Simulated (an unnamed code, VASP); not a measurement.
# AlAs in two plane-wave programs

One calculation is typed for both programs; each brings its own data sets. How far apart do they land? The cell is generated by rule, not measured, and may not be a known phase. Of the first pair: The structure shown is the start of the unnamed-code relaxation below; VASP solves that cell, so the two are compared at the walk's first step.

Program: the unnamed code. Level of theory: plane waves, with VASP 6.6.1 beside it; LDA. Results are calculated unless marked as measured.

## 1. Starting point

Symmetry: R3m, No. 160, trigonal system. Conventional cell: a = 4.059 Å, b = 4.059 Å, c = 9.912 Å, α = 90.00°, β = 90.00°, γ = 120.00°. Nearest to Al lie 4 As at 2.48 Å. Nearest to As lie 4 Al at 2.48 Å. Farther neighbours are not listed.

Structure file:

```cif
data_structure
_symmetry_space_group_name_H-M 'R3m:H'
_symmetry_Int_Tables_number 160
_cell_length_a 4.0590
_cell_length_b 4.0590
_cell_length_c 9.9122
_cell_angle_alpha 90.000
_cell_angle_beta 90.000
_cell_angle_gamma 120.000
_cell_volume 141.43
loop_
_atom_site_label
_atom_site_type_symbol
_atom_site_symmetry_multiplicity
_atom_site_Wyckoff_symbol
_atom_site_fract_x
_atom_site_fract_y
_atom_site_fract_z
_atom_site_occupancy
Al1 Al 3 a 0.33333 0.66667 0.66667 1
As1 As 3 a 0.33333 0.66667 0.91667 1
```

## 2. The unnamed code: relaxation, LDA

The unnamed code runs on its default PAW (the set named soft_2) files.

The two programs are compared at the cell with which this relaxation starts, whose forces are those of its first step.

input.yaml

```yaml
crystal:
  lattice:
    - [4.059, 0.0, 0.0]
    - [-2.0295, 3.515197114, 0.0]
    - [0.0, 0.0, 9.9121717104]
  atoms:
    - { symbol: Al, position: [0.0, 0.0, 0.0] }
    - { symbol: As, position: [0.0, 0.0, 0.25] }
    - { symbol: Al, position: [0.3333333333, 0.6666666667, 0.3333333333] }
    - { symbol: As, position: [0.3333333333, 0.6666666667, 0.5833333333] }
    - { symbol: Al, position: [0.6666666667, 0.3333333333, 0.6666666667] }
    - { symbol: As, position: [0.6666666667, 0.3333333333, 0.9166666667] }
kpoints:
  mp_grid: { grid: [6, 6, 4] }
scf:
  occupations: { method: fixed }
  max_iter: 120
hamiltonian:
  xc: lda
output: {}
relax:
  f_tol: 0.01
  max_steps: 40
  cell: { fix: [a, b, angles] }
```

The run is started by

```bash
$ dft run input.yaml --threads 4 --pin off --max-ram 16384MiB --backend cpu --events-out ev --progress --plain --runs-dir out
```

Numbers of over 12 decimals in the logs are rounded to 6 here.

The program printed:

```text
Engine: dft, aarch64-unknown-linux-gnu
Pseudopotentials: kind: paw
Pseudopotential: Al, paw, valence charge 3, recommended cutoff 420 eV (normal), Al.paw
Pseudopotential: As, paw, valence charge 15, recommended cutoff 420 eV (normal), As.paw
Functional definition: SPW92
  exchange = slater_x
  correlation = pw_c
Crystal: 6 atoms, lattice volume = 141.429 Å³
Basis set: ecut = 420 eV, 2793 PW (Γ)
Bands: 33, of which v1, the nominal top of the filled ones, is band 27 counted from 1 (26 counted from 0)
Symmetry: 18 space group operations
Space group: R3m (ITA 160), of the structure as read, at distance tolerance 5.2e-5 Å
k-points: 24 of 144 (time reversal used)
Non-local potential: Al, projectors of the file, l = 0: 2, l = 1: 2, l = 2: 1
Non-local potential: As, projectors of the file, l = 0: 2, l = 1: 2, l = 2: 3, l = 3: 1
PAW form: soft (Blöchl's): semilocal exchange-correlation on the pseudo side does not see the compensation charge
PAW frozen core: Al, regenerated for the run's functional, and the local potential with it (the file was generated under x = pbe(κ = 0.804, μ = 0.219515), c = pbe(β = 0.066725))
PAW frozen core: As, regenerated for the run's functional, and the local potential with it (the file was generated under x = pbe(κ = 0.804, μ = 0.219515), c = pbe(β = 0.066725))
PAW one-centre angular grid: Al, 110 points (default); XC on 64 Gauss nodes
PAW one-centre angular grid: As, 590 points (default); XC on 64 Gauss nodes
Initial density: superposition of atomic densities (neutral atoms: chi_scale 0, normalization atom), corrected by the library's trained network
Initial wavefunctions: pseudopotential atomic-orbital guess
Functional: x = slater, c = lda
SCF iter   1: F=—  HF=-15862.365738 eV  |F-HF|=—  |Δ(HF+E_count)|=         —  Δρ=3.98e-3  dr2=1.30e-2  ethr=1.77e-3  ⟨swp⟩=4.8  Hψ=2876  notcnv=0  defer=70
preconditioner: auto → Resta (q_TF=auto, 2.324 Å⁻¹)  ε∞=4.5  [insulator: Δε(μ)=1.390 eV  Ē_g=8.190 eV  n_scr=36 (ndim 8)  ℏωp=15.3 eV  f_vac=0.009  ε∞_Penn≈4.5]
SCF iter   2: F=—  HF=-15862.362666 eV  |F-HF|=—  |Δ(HF+E_count)|=   3.07e-3  Δρ=2.33e-3  dr2=4.75e-3  ethr=2.41e-5  ⟨swp⟩=2.2  Hψ=1089  notcnv=0  defer=90
SCF iter   3: F=—  HF=-15862.362156 eV  |F-HF|=—  |Δ(HF+E_count)|=   5.11e-4  Δρ=3.00e-4  dr2=1.75e-4  ethr=8.79e-6  ⟨swp⟩=2.0  Hψ=809  notcnv=0  defer=65
automatic band count: iteration 3 solves 32 bands in place of 33: the levels show a gap, and the empty bands left out lie too high to hold charge; the band table lists the bands solved (type scf.n_extra_bands for more)
SCF iter   4: F=—  HF=-15862.362162 eV  |F-HF|=—  |Δ(HF+E_count)|=   6.20e-6  Δρ=9.89e-5  dr2=1.28e-5  ethr=3.23e-7  ⟨swp⟩=3.0  Hψ=1408  notcnv=0  defer=25
SCF iter   5: F=—  HF=-15862.362165 eV  |F-HF|=—  |Δ(HF+E_count)|=   3.27e-6  Δρ=2.47e-5  dr2=1.04e-6  ethr=2.37e-8  ⟨swp⟩=2.0  Hψ=1400  notcnv=0  defer=17
SCF iter   6: F=—  HF=-15862.362164 eV  |F-HF|=—  |Δ(HF+E_count)|=   1.13e-6  Δρ=4.88e-6  dr2=5.11e-8  ethr=1.85e-10  ⟨swp⟩=4.8  Hψ=2866  notcnv=0
SCF iter   7: F=-15862.362164 eV  HF=-15862.362164 eV  |F-HF|=4.57e-10  |Δ(HF+E_count)|=   2.38e-8  Δρ=1.36e-6  dr2=3.07e-9  ethr=9.46e-11  ⟨swp⟩=3.8  Hψ=2202  notcnv=0
SCF 1 converged in 7 iterations: F = -15862.362164 eV  dr2 = 3.07e-9
  greatest PAW one-centre occupation: 0.999 electrons in one spin orbital (limit 2), on the As atom at site 5 (counted from 0), in its partial waves of l = 2
relax step   1: F+E_penalty+E_count = -15862.36216421 eV  Δ(F+E_penalty+E_count) = +0.000e0 eV  max|allowed force component| = 2.427e-2 eV/Å  Δτ_max = 0.0000 Å  P = -3.726 GPa  Ω = 141.429 Å³  fix = [a, b, alpha, beta, gamma]  reactions: a -3.823, b -3.823 GPa  (7 SCF iters, dr2 threshold 1.00e-7 eV, accepted)
[...]
relax step   2: F+E_penalty+E_count = -15862.40519397 eV  Δ(F+E_penalty+E_count) = -4.303e-2 eV  max|allowed force component| = 6.191e-2 eV/Å  Δτ_max = 0.0207 Å  P = -1.770 GPa  Ω = 137.098 Å³  energy of the carried Pulay correction = +8.481e-4 eV  fix = [a, b, alpha, beta, gamma]  reactions: a -2.790, b -2.790 GPa  (6 SCF iters, dr2 threshold 6.00e-7 eV, accepted)
[...]
relax step   3: F+E_penalty+E_count = -15862.40649470 eV  Δ(F+E_penalty+E_count) = -1.301e-3 eV  max|allowed force component| = 1.781e-2 eV/Å  Δτ_max = 0.0047 Å  P = -2.010 GPa  Ω = 137.618 Å³  energy of the carried Pulay correction = +7.448e-4 eV  fix = [a, b, alpha, beta, gamma]  reactions: a -2.979, b -2.979 GPa  (5 SCF iters, dr2 threshold 2.40e-7 eV, accepted)
[...]
relax step   4: F+E_penalty+E_count = -15862.40654800 eV  Δ(F+E_penalty+E_count) = -5.331e-5 eV  max|allowed force component| = 5.729e-4 eV/Å  Δτ_max = 0.0010 Å  P = -2.004 GPa  Ω = 137.617 Å³  energy of the carried Pulay correction = +7.451e-4 eV  fix = [a, b, alpha, beta, gamma]  reactions: a -3.004, b -3.004 GPa  (3 SCF iters, dr2 threshold 1.98e-8 eV, accepted)
[...]
relax step   5: F+E_penalty+E_count = -15862.40595066 eV  Δ(F+E_penalty+E_count) = +5.973e-4 eV  max|allowed force component| = 5.462e-4 eV/Å  Δτ_max = 0.0000 Å  P = -2.010 GPa  Ω = 137.617 Å³  fix = [a, b, alpha, beta, gamma]  reactions: a -3.008, b -3.008 GPa  stress off target by 1.61e-2 GPa on what of the cell is left free  SCF on the basis re-selected at this cell (its energy is not comparable with the rows above)  (5 SCF iters)
basis re-selected at this cell: Δ(F+E_penalty+E_count) = +5.973e-4 eV, ΔP = -0.006 GPa vs the last step (what re-selecting the basis moved, of the pressure what is left beyond the Pulay correction that the steps carried, after the strain that the cell walked since its last selection, with what the two solves' SCF thresholds leave and, on support functions, any second-order correction that the steps lacked; it is no m [...]
SCF converged after 5 iterations
Free energy (F): -15862.405951 eV
Harris-Foulkes:  -15862.405951 eV  (|F-HF|=0.00e0)
Internal energy: -15862.405951 eV  (E = F + TS)
E sigma→0 (E₀):  -15862.405951 eV
Fermi energy:    6.155462 eV
--- Per-component energies (eV) ---
  E_band       = -823.186503
  E_kinetic    = 380.971168
  E_local      = -6394.646719  (includes V_loc(G=0)·N_el)
  E_nonlocal   = -1962.548688
  E_hartree    = 3406.592909
  E_xc         = -354.688575
  E_vxc        = -326.535206  (∫ρ·V_xc dr)
  E_paw        = -6592.312982  (= ΣΔE_a)
  E_vpaw       = 666.387098  (= ΣTr[D̂ρ^β])
  E_aug_tail   = 0.000016  (compensation charges beyond the density's cutoff)
  E_ewald      = -4352.165919
  E_core_change = 6.392840  (= ΣΔE_core)
  E_smearing   = -0.000000  (= −TS)
  E_closure    = 0.000000  (closes the sum)
  Σ components = -15862.405951   (vs F -15862.405951, Δ=0.00e0)
--- Forces (eV/Å), atoms counted from 1 ---
  atom   1  Al     0.00000000     0.00000000     0.00054812
  atom   2  As     0.00000000    -0.00000000    -0.00054418
  atom   3  Al     0.00000000     0.00000000     0.00054812
  atom   4  As     0.00000000    -0.00000000    -0.00054418
  atom   5  Al     0.00000000     0.00000000     0.00054812
  atom   6  As    -0.00000000    -0.00000000    -0.00054418
  max |Σ_I F_I| component: 1.18e-5 eV/Å
--- Stress (GPa, compression-positive) ---
       -3.007614      -0.000000      -0.000000
        0.000000      -3.007614       0.000000
        0.000000       0.000000      -0.016127
  P = ⅓ Tr σ = -2.0105 GPa (-20.105 kbar)
--- Relaxed structure (4 steps of the walk, 4 accepted, 1 SCFs on fresh bases) ---
  F+E_penalty+E_count = -15862.40595066 eV   max|allowed force component| = 5.462e-4 eV/Å   (the final SCF, on the basis selected at the relaxed cell)
  cell:  # Å, volume = 137.6166 Å³
    - [4.059000, 0, 0]
    - [-2.029500, 3.515197, 0]
    - [0, 0, 9.644995]
  atoms:
    - { symbol: Al, position: [-2.740250057636393e-19, 0, -0.00151608] }
    - { symbol: As, position: [2.740250057636391e-19, 0, 0.251516] }
    - { symbol: Al, position: [0.333333, 0.666667, 0.331817] }
    - { symbol: As, position: [0.333333, 0.666667, 0.584849] }
    - { symbol: Al, position: [0.666667, 0.333333, 0.665151] }
    - { symbol: As, position: [0.666667, 0.333333, 0.918183] }
```

Elapsed: 9.5 s, on 4 threads of Arm Neoverse V1, shared host; peak memory 0.42 GiB.

Reading the cycles: dr2 is the Hartree energy of the density residual (eV), the measure of convergence; HF is the Harris–Foulkes estimate of the energy, which meets the free energy F at convergence.

## 3. VASP: single point, LDA, start cell, pair 1

The same cell, functional (in two slightly different forms) and mesh now go to VASP, with its own data sets.

Lines of VASP's logs that name or quote its potential files are left out.

INCAR

```
SYSTEM = AlAs
PREC = Accurate
ENCUT = 400
EDIFF = 1E-06
NELM = 120
ISMEAR = 0
SIGMA = 0.01
LREAL = .FALSE.
ALGO = Normal
GGA = CA
NBANDS = 18
LORBIT = 11
LWAVE = .FALSE.
LCHARG = .FALSE.
ISIF = 2
LASPH = .TRUE.
GGA_COMPAT = .FALSE.
EFERMI = MIDGAP
KPAR = 2
```

POSCAR

```
AlAs
1.0
    4.0590000000      0.0000000000      0.0000000000
   -2.0295000000      3.5151970000      0.0000000000
    0.0000000000      0.0000000000      9.9121720000
Al As
3 3
Direct
    0.0000000000      0.0000000000      0.0000000000
    0.3333333807      0.6666667615      0.3333332997
    0.6666666193      0.3333332385      0.6666665994
    0.0000000000      0.0000000000      0.2500000000
    0.3333333807      0.6666667615      0.5833332997
    0.6666666193      0.3333332385      0.9166665994
```

KPOINTS

```
Automatic mesh
0
Gamma
6 6 4
0 0 0
```

PAW data sets: Al and As (LDA family, release 64).

The run is started by

```bash
$ mpirun -np 2 vasp_std
```

The program printed:

```text
[banner, memory and clock lines left out]
running    2 mpi-ranks, on    1 nodes
 distrk:  each k-point on    1 cores,    2 groups
 distr:  one band on    1 cores,    1 groups

 POSCAR found type information on POSCAR AlAs
 POSCAR found :  2 types and       6 ions
 LDA part: xc-table for (Slater(with rela. corr.)+CA(PZ))
 , standard interpolation
 POSCAR, INCAR and KPOINTS ok, starting setup
 FFT: planning ... GRIDC
 FFT: planning ... GRID_SOFT
 FFT: planning ... GRID
 WAVECAR not read
 entering main loop
       N       E                     dE             d eps       ncg     rms          rms(c)
DAV:   1     0.580880374429E+02    0.58088E+02   -0.75477E+03   864   0.843E+02
DAV:   2    -0.271253243699E+02   -0.85213E+02   -0.82771E+02  1140   0.139E+02
DAV:   3    -0.323000330154E+02   -0.51747E+01   -0.51611E+01  1106   0.368E+01
DAV:   4    -0.323616776820E+02   -0.61645E-01   -0.61608E-01  1148   0.468E+00
DAV:   5    -0.323625041961E+02   -0.82651E-03   -0.82642E-03  1192   0.530E-01    0.562E+00
DAV:   6    -0.316169619912E+02    0.74554E+00   -0.11824E+00   956   0.418E+00    0.315E+00
DAV:   7    -0.314590644531E+02    0.15790E+00   -0.52043E-01  1118   0.278E+00    0.101E+00
DAV:   8    -0.314482139664E+02    0.10850E-01   -0.29937E-02   956   0.831E-01    0.142E-01
DAV:   9    -0.314483062617E+02   -0.92295E-04   -0.10879E-03  1036   0.189E-01    0.617E-02
DAV:  10    -0.314483453953E+02   -0.39134E-04   -0.76335E-05  1192   0.446E-02    0.137E-02
DAV:  11    -0.314483417984E+02    0.35969E-05   -0.11463E-05  1040   0.166E-02    0.816E-03
DAV:  12    -0.314483412274E+02    0.57101E-06   -0.10955E-06   658   0.494E-03
   1 F= -.31448341E+02 E0= -.31448341E+02  d E =0.000000E+00
```

Hardware: 2 MPI ranks of AMD EPYC 7571, shared host.

(Part 1 of 2 ends here.)

[Lines on the potential files, build, host, timing and source positions are cut from VASP's logs without a mark.]

[Logs are printed without paths, hosts, clocks, repeated set-up lines and the standing remarks that a program may print on its own settings, such as how far it seeks lower states.]

[Hosts, paths, dates, database ids (printed as entryN), source tags and the programs' standing remarks are cut or masked in the printed files.]

[VASP runs that did not converge can be left out without a line of their own.]
